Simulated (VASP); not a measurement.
Runs of VASP 6.6.1 on HfO2. The structure is cubic, space group Fm-3m (No. 225). Conventional cell: a = 5.200 Å, b = 5.200 Å, c = 5.200 Å, α = 90.00°, β = 90.00°, γ = 90.00°. Hf (site symmetry m-3m) is surrounded by 8 O at 2.25 Å. O (site symmetry -43m) has 4 Hf at 2.25 Å as nearest neighbours. The cell was built by a generator and needn't be a form met in nature.

```tsv
level	potentials or basis	grid for exact exchange (PRECFOCK)	screening parameter	further INCAR settings	gap on the mesh (eV)	pressure (GPa)
HSE06	VASP PAW PBE potentials, release 64 (Hf_pv, O)	Normal	0.2 1/A	ALGO = Normal; EDIFF = 1e-06	5.13	-23.4
PBE	VASP PAW PBE potentials, release 64 (Hf_pv, O)	-	-	ALGO = Fast; EDIFF = 1e-06	(b)	(a)
PBEsol	VASP PAW PBE potentials, release 64 (Hf_pv, O)	-	-	ALGO = Fast; EDIFF = 1e-06	3.48	-23.1
LDA	VASP PAW LDA potentials, release 64 (Hf_pv, O)	-	-	ALGO = Fast; EDIFF = 1e-06	3.40	-28.5
```

Alike in all rows: task single point; no spin polarisation; cell as given; k mesh 6 × 6 × 6; cutoff (eV) 700; smearing gaussian 0.05 eV.

Question: Estimate the missing entries.

Answer: (a) -16.3; (b) 3.60.

Caveats: spin-orbit coupling is left out, which moves the levels of the heavy elements; so large a pressure means that the cell lies far from this level's equilibrium, or that cutoff or potentials fall short (some runs); the potentials were made for another functional, which shifts forces and pressure (some runs); the pressure on the cell as given is tens of GPa (some runs).

A k mesh can miss the band edges, and the runs leave out spin-orbit coupling on Hf.

Not every run made on this cell is shown here.

Wall time of the runs with 3 atoms in the input: LDA single point, 11 s; PBEsol single point, 13 s; PBE single point, 13 s; HSE06 single point, 57 min. They ran on one MPI rank of Intel Xeon Platinum 8259CL (Skylake/Cascade Lake). Launch command: `mpirun -np 1 vasp_std > vasp.out`. The times give a sense of scale, and aren't a controlled comparison. The hosts were shared, so the times are rough.
